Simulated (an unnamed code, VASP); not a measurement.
# SnO in two plane-wave programs

One calculation is typed for both programs; each brings its own data sets and cutoff. How far apart do they land? The cell is generated by rule, not measured, and may not be a known phase. The cell is taken from a series of runs on this material, whose earlier steps may have relaxed or scaled it; both programs get it as it stands.

Main program and level: unnamed code; plane waves, with VASP 6.6.1 beside it; zone-centre phonons at LDA.

The structure was built from a prototype and need not be the compound's stable phase.

### 1. Starting point

It takes space group P-4m2 (No. 115, tetragonal). Conventional cell: a = 3.254 Å, b = 3.254 Å, c = 6.746 Å, α = 90.00°, β = 90.00°, γ = 90.00°. Nearest to Sn lie 4 O at 2.71 Å. Nearest to Sn lie 4 O at 2.03 Å. Nearest to O lie 2 Sn at 2.03 Å. Farther neighbours and most contacts between anions are not listed.

Structure file:

```cif
data_structure
_symmetry_space_group_name_H-M 'P 1'
_symmetry_Int_Tables_number 1
_cell_length_a 3.2544
_cell_length_b 3.2544
_cell_length_c 6.7461
_cell_angle_alpha 90.000
_cell_angle_beta 90.000
_cell_angle_gamma 90.000
_cell_volume 71.45
loop_
_atom_site_label
_atom_site_type_symbol
_atom_site_fract_x
_atom_site_fract_y
_atom_site_fract_z
_atom_site_occupancy
Sn1 Sn 0.50000 0.50000 0.50000 1
Sn2 Sn 0.00000 0.00000 0.00000 1
O3 O 0.00000 0.50000 0.82058 1
O4 O 0.50000 0.00000 0.17942 1
```

### 2. The unnamed code: zone-centre phonons, LDA

The unnamed code runs on its default PAW (the set named soft_2) files.

Second derivatives magnify differences that forces hide, and they need a tight electronic threshold.

input.yaml

```yaml
crystal:
  lattice:
    - [3.2544350452, 0.0, 0.0]
    - [0.0, 3.2544350452, 0.0]
    - [0.0, 0.0, 6.746072557]
  atoms:
    - { symbol: Sn, position: [0.5, 0.5, 0.5] }
    - { symbol: Sn, position: [0.0, 0.0, 0.0] }
    - { symbol: O, position: [0.0, 0.5, 0.8205816049] }
    - { symbol: O, position: [0.5, 0.0, 0.1794183951] }
kpoints:
  mp_grid: { grid: [12, 12, 6] }
hamiltonian:
  xc: lda
scf:
  occupations: { method: methfessel_paxton, width: 0.15 }
output:
  eigenvalues: true
phonons:
  method: dfpt
```

Launch:

```bash
dft run input.yaml --threads 4 --pin off --max-ram 7168MiB --backend cpu --events-out ev --progress --plain --runs-dir out
```

Numbers of over 12 decimals in the logs are rounded to 6 here.

The program printed:

```text
zone centre: on kpoints.mp_grid the ground state, and the responses unless they are solved on pairs of k-points, stand on 196 of the mesh's 864 k-points, reduced under 4 symmetry operations, with k and −k counted as one. Each operation leaves every solved displacement unchanged or reverses it
Engine: dft, aarch64-unknown-linux-gnu
Pseudopotentials: kind: paw
Pseudopotential: Sn, paw, valence charge 14, recommended cutoff 420 eV (normal), Sn.paw
Pseudopotential: O, paw, valence charge 6, recommended cutoff 420 eV (normal), O.paw
Functional definition: SPW92
  exchange = slater_x
  correlation = pw_c
Crystal: 4 atoms, lattice volume = 71.450 Å³
Basis set: ecut = 420 eV, 1423 PW (Γ), exchange–correlation on 48×48×96 points (8 copies of the dense FFT grid, shifted against one another)
Bands: 24, of which v1, the nominal top of the filled ones, is band 20 counted from 1 (19 counted from 0)
Symmetry: 8 space group operations
k-points: 196 of 864 (irreducible under 4 space group operations, time reversal used)
Non-local potential: Sn, projectors of the file, l = 0: 2, l = 1: 2, l = 2: 2, l = 3: 2
Non-local potential: O, projectors of the file, l = 0: 2, l = 1: 2, l = 2: 1
PAW form: soft (Blöchl's): semilocal exchange-correlation on the pseudo side does not see the compensation charge
PAW frozen core: Sn, regenerated for the run's functional, and the local potential with it (the file was generated under x = pbe(κ = 0.804, μ = 0.219515), c = pbe(β = 0.066725))
PAW frozen core: O, regenerated for the run's functional, and the local potential with it (the file was generated under x = pbe(κ = 0.804, μ = 0.219515), c = pbe(β = 0.066725))
PAW one-centre angular grid: Sn, 590 points (default); XC on 64 Gauss nodes
PAW one-centre angular grid: O, 110 points (default); XC on 64 Gauss nodes
Initial density: superposition of atomic densities (neutral atoms: chi_scale 0, normalization atom), corrected by the library's trained network
Initial wavefunctions: pseudopotential atomic-orbital guess
Functional: x = slater, c = lda
SCF iter   1: F=—  HF=-12868.012777 eV  |F-HF|=—  |Δ(HF+E_count)|=         —  Δρ=1.87e-2  dr2=2.67e-1  ethr=1.77e-3  ⟨swp⟩=5.7  Hψ=21031  notcnv=0
preconditioner: auto → Kerker (q_TF=auto, 2.477 Å⁻¹)  [metal: Δε(μ)=0.020 eV  Ē_g=17.654 eV  σ=0.150 eV  W_gap=0.11  n_scr=16 (ndim 8)  ℏωp=27.8 eV  f_vac=0.000  D(μ)=0.99/eV (n_scr^D=2)]
SCF iter   2: F=—  HF=-12867.966954 eV  |F-HF|=—  |Δ(HF+E_count)|=   4.58e-2  S|Δr|=    0.00e0  Δρ=6.99e-3  dr2=4.77e-2  ethr=6.67e-4  ⟨swp⟩=1.8  Hψ=6558  notcnv=0
SCF iter   3: F=—  HF=-12867.957951 eV  |F-HF|=—  |Δ(HF+E_count)|=   9.00e-3  S|Δr|=    0.00e0  Δρ=1.71e-3  dr2=3.16e-3  ethr=1.19e-4  ⟨swp⟩=2.0  Hψ=5529  notcnv=0
SCF iter   4: F=—  HF=-12867.957182 eV  |F-HF|=—  |Δ(HF+E_count)|=   7.69e-4  S|Δr|=    0.00e0  Δρ=3.19e-4  dr2=1.73e-4  ethr=7.90e-6  ⟨swp⟩=2.1  Hψ=5698  notcnv=0
SCF iter   5: F=—  HF=-12867.957158 eV  |F-HF|=—  |Δ(HF+E_count)|=   2.40e-5  S|Δr|=    0.00e0  Δρ=1.14e-4  dr2=1.40e-5  ethr=4.34e-7  ⟨swp⟩=2.0  Hψ=7221  notcnv=0
SCF iter   6: F=—  HF=-12867.957154 eV  |F-HF|=—  |Δ(HF+E_count)|=   3.84e-6  S|Δr|=    0.00e0  Δρ=3.21e-5  dr2=1.83e-6  ethr=3.51e-8  ⟨swp⟩=2.2  Hψ=7527  notcnv=0
SCF iter   7: F=—  HF=-12867.957154 eV  |F-HF|=—  |Δ(HF+E_count)|=   2.12e-7  S|Δr|=    0.00e0  Δρ=1.23e-5  dr2=1.51e-7  ethr=4.56e-9  ⟨swp⟩=2.2  Hψ=6007  notcnv=0
SCF iter   8: F=—  HF=-12867.957154 eV  |F-HF|=—  |Δ(HF+E_count)|=   1.00e-8  S|Δr|=    0.00e0  Δρ=3.29e-6  dr2=1.51e-8  ethr=3.77e-10  ⟨swp⟩=2.3  Hψ=7304  notcnv=0
SCF iter   9: F=—  HF=-12867.957154 eV  |F-HF|=—  |Δ(HF+E_count)|=   3.86e-9  S|Δr|=    0.00e0  Δρ=1.11e-6  dr2=1.37e-9  ethr=3.77e-11  ⟨swp⟩=2.1  Hψ=8378  notcnv=0
SCF iter  10: F=—  HF=-12867.957154 eV  |F-HF|=—  |Δ(HF+E_count)|=  3.07e-10  S|Δr|=    0.00e0  Δρ=4.05e-7  dr2=1.71e-10  ethr=3.43e-12  ⟨swp⟩=2.0  Hψ=8539  notcnv=0
SCF iter  11: F=—  HF=-12867.957154 eV  |F-HF|=—  |Δ(HF+E_count)|=  3.46e-11  S|Δr|=    0.00e0  Δρ=1.68e-7  dr2=2.59e-11  ethr=1.00e-12  ⟨swp⟩=2.6  Hψ=8471  notcnv=0
SCF iter  12: F=-12867.957154 eV  HF=-12867.957154 eV  |F-HF|=3.64e-12  |Δ(HF+E_count)|=  3.64e-12  S|Δr|=    0.00e0  Δρ=4.44e-8  dr2=1.92e-12  ethr=1.00e-12  ⟨swp⟩=6.0  Hψ=21432  notcnv=0
the search or the solves at the SCF's close seem to have found levels that the self-consistency loop had missed (the run counts 2). By its estimate they hold under 1e-12 electrons; where the run keeps them, the occupations were computed again with them
SCF 1 converged in 12 iterations: F = -12867.957154 eV  dr2 = 1.92e-12
  greatest PAW one-centre occupation: 0.994 electrons in one spin orbital (limit 2), on the Sn atom at site 1 (counted from 0), in its partial waves of l = 2
DFPT response loops at Γ: preconditioner auto → Kerker (q_TF=auto, 2.477 Å⁻¹) (partly filled bands, converged f_vac=0.000); β = 1.00, the filter's whole step (`scf.mixing.beta` (0.50) is not read by the response loops under this deck's `scf.mixing.preconditioner`; to damp them name `kerker` or `kerker_dos`, under which they read `scf.mixing.beta`, and type it under 1.00, their step now; both keys bind the ground state too); Broyden in place of MSR1
SCF converged after 12 iterations
Stability not checked: this state was not tested for a lower state beside it, because cold or Methfessel-Paxton smearing, or corrected tetrahedra, fill the levels in a way that the test cannot read (fill_not_monotonic; see scf.lower_state_search)
Free energy (F): -12867.957154 eV
Harris-Foulkes:  -12867.957154 eV  (|F-HF|=3.64e-12)
Internal energy: -12867.957019 eV  (E = F + TS)
E sigma→0 (E₀):  -12867.957120 eV
Entropy (-TS):   -0.000135 eV (-0.034 meV/atom)
Fermi energy:    9.741124 eV
--- Per-component energies (eV) ---
  E_band       = -214.598319
  E_kinetic    = 722.940618
  E_local      = -2607.846929  (includes V_loc(G=0)·N_el)
  E_nonlocal   = 45.081809
  E_hartree    = 1397.227075
  E_xc         = -901.583406
  E_vxc        = -381.987314  (∫ρ·V_xc dr)
  E_paw        = -8286.065552  (= ΣΔE_a)
  E_vpaw       = -787.245495  (= ΣTr[D̂ρ^β])
  E_aug_tail   = 0.004794  (compensation charges beyond the density's cutoff)
  E_ewald      = -3238.759066
  E_core_change = 1.043639  (= ΣΔE_core)
  E_smearing   = -0.000135  (= −TS)
  E_closure    = 0.000000  (closes the sum)
  Σ components = -12867.957154   (vs F -12867.957154, Δ=0.00e0)
--- Band table (eV; the first three rows and the last of 196) ---
  k-point 0: bands = [... 16 lower, 4.5030, 5.9661, 5.9661, 8.9665, 9.7564, 13.2130, 15.0157, 15.0157]
  k-point 1: bands = [... 16 lower, 4.8870, 5.9559, 5.9559, 8.4217, 10.1989, 13.0404, 15.0413, 15.0413]
  k-point 2: bands = [... 16 lower, 5.6525, 5.9355, 5.9355, 7.5649, 10.7530, 12.6702, 15.0941, 15.0941]
  k-point 195: bands = [... 16 lower, 3.9462, 4.2202, 7.3421, 9.3326, 9.3326, 11.6571, 11.6571, 12.2708]
--- Phonons (Γ-DFPT): 7 representative perturbations + reference, on 196 of 864 k-points (Σ response iterations 21) ---
  k mesh reduced under 4 symmetry operations, with k and −k counted as one. Each operation leaves every solved displacement unchanged or reverses it
  ASR residual: 6.111e-5 → 0.000e0 eV/Å²; symmetrization residual: 2.274e-6 eV/Å²
  ASR residual per site (eV/Å²): 1.64e-5 6.11e-5 2.35e-5 2.35e-5
  Γ frequencies (cm⁻¹): -31.62 -31.62 0.00 0.00 0.00 64.60 64.60 78.09 317.23 405.72 500.04 500.04
  non-analytic LO–TO correction: not included (Born effective charges unavailable; polar crystals: no LO–TO splitting at Γ)
```

Wall time 66 s (4 threads of Arm Neoverse V2, shared host).

(Continued in part 2 of 3.)

[Lines on the potential files, build, host, timing and source positions are cut from VASP's logs without a mark.]

[Logs are printed without paths, hosts, clocks, repeated set-up lines and the standing remarks that a program may print on its own settings, such as how far it seeks lower states.]

[Hosts, paths, dates, database ids (printed as entryN), source tags and the programs' standing remarks are cut or masked in the printed files.]
